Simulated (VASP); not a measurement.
HgSe (zinc blende) is relaxed at rising pressure, each step from the one before. Symmetry mostly holds the structure type, and other phases were not tried. The mesh follows the cell, and a change of mesh leaves a small step in the series.

Given:

```yaml
crystal:
  lattice:
    - [0.00000, 3.13465, 3.13465]
    - [3.13465, 0.00000, 3.13465]
    - [3.13465, 3.13465, 0.00000]
  atoms:
    - { symbol: Hg, position: [0.00000, 0.00000, 0.00000] }
    - { symbol: Se, position: [0.25000, 0.25000, 0.25000] }
```

All values below come from PBE GGA, VASP's PBE PAW potentials (set 64) (plane waves; VASP 6.6.1). Settings: 500 eV cut-off, 10×10×10 Γ-centred mesh, first-order Methfessel-Paxton smearing of 0.10 eV, potentials Hg Se.

Unless said otherwise, spin-orbit coupling is left out, though it shifts the bands of the heavy elements here.

```
P (GPa)  V (Å³/atom)  H − H(0) (eV/atom)  space group  gap on the mesh (eV)    k-mesh
-------  -----------  ------------------  -----------  --------------------  --------
0              30.80               0.000        F-43m                  0.00  10×10×10
5              28.08               0.916        F-43m                  0.00  10×10×10
10             26.33               1.763        F-43m                  0.00  11×11×11
20             24.01               3.328        F-43m                  0.00  11×11×11
30             22.45               4.774        F-43m                  0.00  11×11×11
45             20.79               6.793        F-43m                  0.00  11×11×11
```

Pressures at which the relaxation failed are left out.

The compound is HgSe in the zinc blende structure.
